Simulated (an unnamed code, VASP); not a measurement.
# Zn2Fe: VASP beside the unnamed code, part 2 of 2

Wanted: the spread between two codes on one cell, functional and k mesh. The two relaxations start from unlike cells of this crystal (the structure described is the unnamed code's start), so only their ends are compared.

VASP 6.6.1 and the unnamed code.

So far: Set-up; the unnamed code: relaxation of cell and atoms, PBE.

## (3) VASP: relaxation of cell and atoms, PBE

Level of this step: PBE, spin-polarised from a ferromagnetic start; plane waves and PAW (Zn, Fe) (VASP).

Its own start cell and the same functional, mesh and smearing now go to VASP, with its own data sets.

Lines of VASP's logs that name or quote its potential files are left out.

INCAR reads:

```
SYSTEM = Zn2Fe
PREC = Accurate
ENCUT = 600
EDIFF = 1E-07
NELM = 200
ISMEAR = -1
SIGMA = 0.05
LREAL = .FALSE.
ALGO = Normal
GGA = PE
NBANDS = 25
ISPIN = 2
MAGMOM = -0.02 -0.02 2.44
LASPH = .TRUE.
LMAXMIX = 4
LORBIT = 11
LWAVE = .FALSE.
LCHARG = .FALSE.
ISIF = 3
IBRION = 2
NSW = 80
EDIFFG = -0.005
GGA_COMPAT = .FALSE.
NELMIN = 4
```

POSCAR reads:

```
Zn2Fe
1.0
    0.0000000000      2.8454294780      2.8454294780
    2.8454294780      0.0000000000      2.8454294780
    2.8454294780      2.8454294780      0.0000000000
Zn Fe
2 1
Direct
    0.2500000000      0.2500000000      0.2500000000
    0.7500000000      0.7500000000      0.7500000000
    0.0000000000      0.0000000000      0.0000000000
```

KPOINTS reads:

```
Automatic mesh
0
Gamma
9 9 9
0 0 0
```

PAW data sets: Zn and Fe (PBE family, release 64).

On the command line:

```console
$ mpirun -np 1 vasp_std
```

Numbers of over 12 decimals in the logs are rounded to 6 here.

Output:

```text
[banner, memory and clock lines left out]
running    1 mpi-ranks, on    1 nodes
 distrk:  each k-point on    1 cores,    1 groups
 distr:  one band on    1 cores,    1 groups

 POSCAR found type information on POSCAR ZnFe
 POSCAR found :  2 types and       3 ions
 LDA part: xc-table for (Slater+PW92), standard interpolation
 POSCAR, INCAR and KPOINTS ok, starting setup
 FFT: planning ... GRIDC
 FFT: planning ... GRID_SOFT
 FFT: planning ... GRID
 WAVECAR not read
 entering main loop
       N       E                     dE             d eps       ncg     rms          rms(c)
DAV:   1     0.197637077780E+03    0.19764E+03   -0.16551E+04  3636   0.204E+03
DAV:   2     0.209792232489E+01   -0.19554E+03   -0.18450E+03  3501   0.355E+02
DAV:   3    -0.100840002723E+02   -0.12182E+02   -0.11975E+02  4068   0.100E+02
DAV:   4    -0.102207069597E+02   -0.13671E+00   -0.13661E+00  3911   0.109E+01
DAV:   5    -0.102216209058E+02   -0.91395E-03   -0.91390E-03  4081   0.858E-01    0.119E+01
DAV:   6    -0.131108795745E+02   -0.28893E+01   -0.17684E+01  3813   0.579E+01    0.245E+01
DAV:   7    -0.918612694782E+01    0.39248E+01   -0.58695E+00  4125   0.782E+01    0.470E+00
DAV:   8    -0.923388384020E+01   -0.47757E-01   -0.54024E-01  3805   0.698E+00    0.230E+00
DAV:   9    -0.922592845234E+01    0.79554E-02   -0.52740E-02  4091   0.256E+00    0.832E-01
DAV:  10    -0.922626237063E+01   -0.33392E-03   -0.86175E-03  4641   0.688E-01    0.351E-01
DAV:  11    -0.922657797123E+01   -0.31560E-03   -0.11716E-03  4233   0.366E-01    0.162E-01
DAV:  12    -0.922646031216E+01    0.11766E-03   -0.90853E-05  3999   0.122E-01    0.639E-02
DAV:  13    -0.922645061324E+01    0.96989E-05   -0.10481E-05  3779   0.317E-02    0.398E-02
DAV:  14    -0.922645217433E+01   -0.15611E-05   -0.10882E-05  4513   0.411E-02    0.138E-02
DAV:  15    -0.922645231797E+01   -0.14365E-06   -0.59805E-06  4143   0.225E-02    0.315E-03
DAV:  16    -0.922645234258E+01   -0.24608E-07   -0.38016E-07  3212   0.530E-03
   1 F= -.92264523E+01 E0= -.92135570E+01  d E =-.922645E+01  mag=     2.2364
 curvature:   0.00 expect dE= 0.000E+00 dE for cont linesearch  0.000E+00
 trial: gam= 0.00000 g(F)=  0.172E-46 g(S)=  0.112E+00 ort = 0.000E+00 (trialstep = 0.100E+01)
 search vector abs. value=  0.112E+00
 bond charge predicted
       N       E                     dE             d eps       ncg     rms          rms(c)
DAV:   1    -0.118934692260E+02   -0.26670E+01   -0.26458E+01  3637   0.869E+01    0.138E+01
DAV:   2    -0.130604133338E+02   -0.11669E+01   -0.14647E+01  4027   0.612E+01    0.180E+01
DAV:   3    -0.950096889335E+01    0.35594E+01   -0.83117E+00  3973   0.375E+01    0.502E+00
DAV:   4    -0.930554765539E+01    0.19542E+00   -0.37050E-01  3893   0.874E+00    0.213E+00
DAV:   5    -0.927111872298E+01    0.34429E-01   -0.67050E-02  4601   0.358E+00    0.853E-01
DAV:   6    -0.927031423412E+01    0.80449E-03   -0.10973E-02  3902   0.108E+00    0.534E-01
DAV:   7    -0.927117926947E+01   -0.86504E-03   -0.10930E-03  3806   0.375E-01    0.279E-01
DAV:   8    -0.927149019219E+01   -0.31092E-03   -0.73081E-04  4535   0.333E-01    0.438E-02
DAV:   9    -0.927149946882E+01   -0.92766E-05   -0.11628E-04  4168   0.124E-01    0.567E-02
DAV:  10    -0.927151033885E+01   -0.10870E-04   -0.24546E-05  4070   0.773E-02    0.180E-02
DAV:  11    -0.927151033720E+01    0.16544E-08   -0.53855E-06  4386   0.262E-02    0.485E-03
DAV:  12    -0.927151030927E+01    0.27926E-07   -0.54632E-07  3968   0.810E-03
   2 F= -.92715103E+01 E0= -.92594481E+01  d E =-.450580E-01  mag=     2.4029
 trial-energy change:   -0.045058  1 .order   -0.048512   -0.112385    0.015361
 step:   0.8603(harm=  0.8798)  dis= 0.00000  next Energy=    -9.272593 (dE=-0.461E-01)
 bond charge predicted
       N       E                     dE             d eps       ncg     rms          rms(c)
DAV:   1    -0.932643997537E+01   -0.54930E-01   -0.49730E-01  3685   0.111E+01    0.199E+00
DAV:   2    -0.934849746818E+01   -0.22057E-01   -0.34893E-01  3868   0.987E+00    0.327E+00
DAV:   3    -0.927756735788E+01    0.70930E-01   -0.14140E-01  3866   0.713E+00    0.783E-01
DAV:   4    -0.927358476217E+01    0.39826E-02   -0.10288E-02  3778   0.162E+00    0.238E-01
DAV:   5    -0.927264151489E+01    0.94325E-03   -0.65113E-04  4366   0.329E-01    0.106E-01
DAV:   6    -0.927259136835E+01    0.50147E-04   -0.90892E-05  4481   0.111E-01    0.223E-02
DAV:   7    -0.927259190417E+01   -0.53582E-06   -0.18227E-05  4065   0.356E-02    0.915E-03
DAV:   8    -0.927259110301E+01    0.80116E-06   -0.23354E-06  3819   0.184E-02    0.464E-03
DAV:   9    -0.927259053912E+01    0.56389E-06   -0.14559E-07  2947   0.591E-03    0.182E-03
DAV:  10    -0.927259018376E+01    0.35536E-06   -0.49920E-08  2015   0.249E-03    0.102E-03
DAV:  11    -0.927259015691E+01    0.26843E-07   -0.16142E-08  1809   0.171E-03
   3 F= -.92725902E+01 E0= -.92603147E+01  d E =-.461378E-01  mag=     2.3810
 curvature:  -0.43 expect dE=-0.184E-06 dE for cont linesearch -0.184E-06
 trial: gam=-0.00195 g(F)=  0.376E-47 g(S)=  0.429E-06 ort = 0.220E-03 (trialstep = 0.972E+00)
 search vector abs. value=  0.102E-09
 reached required accuracy - stopping structural energy minimisation
```

OUTCAR, selected parts (step 3):

```text
ion  position               nearest neighbor table
   1  0.250  0.250  0.250-   3 2.46   3 2.46   3 2.46   3 2.46   2 2.85   2 2.85   2 2.85   2 2.85
                             2 2.85   2 2.85
   2  0.750  0.750  0.750-   3 2.46   3 2.46   3 2.46   3 2.46   1 2.85   1 2.85   1 2.85   1 2.85
                             1 2.85   1 2.85
   3  0.000  0.000  0.000-   2 2.46   2 2.46   2 2.46   1 2.46   2 2.46   1 2.46   1 2.46   1 2.46

  LATTYP: Found a face centered cubic cell.
 ALAT       =     5.6908589560

 Subroutine GETGRP returns: Found 48 space group operations
 (whereof 48 operations were pure point group operations)

The static configuration has the point symmetry O_h .

 Found     35 irreducible k-points:

   k-points           NKPTS =     35   k-points in BZ     NKDIM =     35   number of bands    NBANDS=     25

   dimension x,y,z NGX =    32 NGY =   32 NGZ =   32
   dimension x,y,z NGXF=    64 NGYF=   64 NGZF=   64

   ENCUT  =  600.0 eV  44.10 Ry    6.64 a.u.   8.04  8.04  8.04*2*pi/ulx,y,z

   NELECT =      32.0000    total number of electrons

 k-points in reciprocal lattice and weights: Automatic mesh
   0.00000000  0.00000000  0.00000000       0.001
   0.11111111  0.00000000  0.00000000       0.011
   0.22222222  0.00000000  0.00000000       0.011
   0.33333333  0.00000000  0.00000000       0.011
   0.44444444  0.00000000  0.00000000       0.011
   0.11111111  0.11111111  0.00000000       0.008
   0.22222222  0.11111111  0.00000000       0.033
   0.33333333  0.11111111  0.00000000       0.033
   0.44444444  0.11111111  0.00000000       0.033
[...]
-0.33333333  0.44444444  0.11111111       0.033
  -0.33333333  0.44444444  0.22222222       0.033

 average (electrostatic) potential at core
       1 -36.9288       2 -36.9288       3 -46.9548

 E-fermi :   2.4363

 spin component 1
 k-point     1 :       0.0000    0.0000    0.0000
  band No.  band energies     occupation
    ...
     12      -0.2580      1.00000
     13      -0.2580      1.00000
     14      -0.2580      1.00000
     15       0.1149      1.00000
     16       0.1149      1.00000
     17       7.5120      0.00000
     18       7.9227      0.00000
     19       7.9227      0.00000
     20       7.9227      0.00000
     21       9.0189      0.00000
    ...

 k-point     2 :       0.1111    0.0000    0.0000
  band No.  band energies     occupation
    ...
     12      -0.3699      1.00000
     13      -0.2098      1.00000
     14      -0.2098      1.00000
     15       0.0995      1.00000
     16       0.0995      1.00000
     17       5.7179      0.00000
     18       7.3963      0.00000
     19       7.3963      0.00000
     20       8.0140      0.00000
     21       9.5150      0.00000
    ...

 k-point     3 :       0.2222    0.0000    0.0000
  band No.  band energies     occupation
    ...
     12      -0.6912      1.00000
     13      -0.1332      1.00000
     14      -0.1332      1.00000
     15       0.1103      1.00000
     16       0.1103      1.00000
     17       3.5473      0.00000
     18       6.7082      0.00000
     19       6.7082      0.00000
     20       8.1249      0.00000
     21       9.3838      0.00000
    ...

 k-point     4 :       0.3333    0.0000    0.0000
  band No.  band energies     occupation
    ...
     13      -0.1557      1.00000
     14      -0.1557      1.00000
     15       0.2416      1.00000
     16       0.2416      1.00000
     17       1.8320      0.99999
     18       6.1895      0.00000
     19       6.1895      0.00000
     20       8.2862      0.00000
     21       8.7732      0.00000
     22       8.7732      0.00000
    ...

 k-point     5 :       0.4444    0.0000    0.0000
  band No.  band energies     occupation
    ...
     13      -0.1978      1.00000
     14      -0.1978      1.00000
     15       0.3619      1.00000
     16       0.3619      1.00000
     17       0.9317      1.00000
     18       5.9056      0.00000
     19       5.9056      0.00000
     20       8.4039      0.00000
     21       8.4039      0.00000
     22       8.5267      0.00000
    ...

 k-point     6 :       0.1111    0.1111    0.0000
  band No.  band energies     occupation
    ...
     12      -0.3397      1.00000
     13      -0.2183      1.00000
     14      -0.2183      1.00000
     15       0.0745      1.00000
     16       0.1060      1.00000
     17       6.4279      0.00000
     18       6.4368      0.00000
     19       6.4368      0.00000
     20       7.9366      0.00000
     21       9.6014      0.00000
    ...

  Total        0.0029837      0.0029837      0.0029837     -0.0000000     -0.0000000     -0.0000000
  in kB        0.0974476      0.0974476      0.0974476     -0.0000000     -0.0000000     -0.0000000
  external PRESSURE =       0.0974476 kB  Pullay stress =       0.0000000 kB

  energy-cutoff  :      600.00
  volume of cell :       49.06
      direct lattice vectors                 reciprocal lattice vectors
     0.000000000  2.905508439  2.905508439    -0.172086921  0.172086921  0.172086921
     2.905508439  0.000000000  2.905508439     0.172086921 -0.172086921  0.172086921
     2.905508439  2.905508439  0.000000000     0.172086921  0.172086921 -0.172086921

 POSITION                                       TOTAL-FORCE (eV/Angst)
 -----------------------------------------------------------------------------------
      1.45275      1.45275      1.45275        -0.000000     -0.000000      0.000000
      4.35826      4.35826      4.35826         0.000000      0.000000     -0.000000
      0.00000      0.00000      0.00000         0.000000     -0.000000      0.000000
 -----------------------------------------------------------------------------------
    total drift:                               -0.000000     -0.000000      0.000000

  FREE ENERGIE OF THE ION-ELECTRON SYSTEM (eV)
  ---------------------------------------------------
  free  energy   TOTEN  =        -9.2725901569 eV

  energy  without entropy=       -9.2480392435  energy(sigma->0) =       -9.26031470

 reached required accuracy - stopping structural energy minimisation

 total charge
# of ion       s       p       d       tot
------------------------------------------
    1        0.650   0.435   9.716  10.800
    2        0.650   0.435   9.716  10.800
    3        0.453   0.347   6.253   7.053
--------------------------------------------------
tot          1.753   1.217  25.684  28.654

 magnetization (x)
# of ion       s       p       d       tot
------------------------------------------
    1       -0.023  -0.037   0.021  -0.040
    2       -0.023  -0.037   0.021  -0.040
    3        0.041   0.020   2.404   2.465
--------------------------------------------------
tot         -0.005  -0.055   2.446   2.386

[... 6 further parts left out ...]
```

The cell holds one magnetic atom, so no antiferromagnetic order fits into it.

## (4) Comparison

Known differences besides the potentials themselves: VASP starts from the moments at which the unnamed code ended; the data sets hold 40 valence electrons in the unnamed code (on its PAW soft_1 files) and 32 in VASP; the cutoff is 420 eV in the unnamed code and 600 eV in VASP; the unnamed code adds a Pulay correction to the stress that steers its cell, VASP none; site moments are counted in spheres of each program's own size. Total energies have different zeros and are not compared.

Compared:

```tsv
quantity	unnamed code	VASP	difference
volume (Å³)	48.95	49.06	-0.22 %
edge a after relaxation, in the typed setting (Å)	4.106	4.109	-0.08 %
total moment (μB)	2.40	2.38	+0.02
moment on Fe3 (μB)	2.44	2.46	-0.03
```

## (5) Outcome

```json
{
 "difference in volume (relaxation of cell and atoms, PBE)": "-0.22 %"
}
```

What this shows: The difference in volume is -0.22 % (relaxation of cell and atoms, PBE), within the 1.2 % picked in this series as the mark of a large difference, as far as the stopping tolerances let one tell. The data sets hold unlike numbers of valence electrons (40 in the unnamed code and 32 in VASP), so part of the differences may come from the potentials. Such differences can come from data sets, numerical settings and the points named under the comparisons, not from the functional's error against experiment.

[Lines on the potential files, build, host, timing and source positions are cut from VASP's logs without a mark.]

[Logs are printed without paths, hosts, clocks, repeated set-up lines and the standing remarks that a program may print on its own settings, such as how far it seeks lower states.]

[Hosts, paths, dates, database ids (printed as entryN), source tags and the programs' standing remarks are cut or masked in the printed files.]

[VASP runs that did not converge can be left out without a line of their own.]
